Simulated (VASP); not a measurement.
OSZICAR of a VASP run on AgI:

**OSZICAR**
```
       N       E                     dE             d eps       ncg     rms          rms(c)
DAV:   1    -0.665520191330E+02   -0.66552E+02   -0.20320E-05  1288   0.119E-02    0.962E-03
DAV:   2    -0.665520180338E+02    0.10992E-05   -0.46768E-06  1192   0.620E-03    0.641E-03
DAV:   3    -0.665520176986E+02    0.33526E-06   -0.73557E-07   824   0.215E-03    0.498E-03
DAV:   4    -0.665520175766E+02    0.12193E-06   -0.50908E-07   777   0.240E-03
   1 F= -.66552018E+02 E0= -.66552018E+02  d E =-.279612E-14
```

Problem. Which electronic solver shows in the log?

Solution. It is blocked Davidson (ALGO = Normal, or the opening steps of other solvers). The INCAR had ALGO = Normal.

Problem. Can the final energy be trusted as converged?

Solution. The calculation finished and met its thresholds. It stopped with EDIFF = 1E-6, NELM = 100 (PBE GGA, plane waves, VASP's PBE PAW potentials (set 64)).

The cell is a thin slab with vacuum, built from AgI (wurtzite): (110) face.
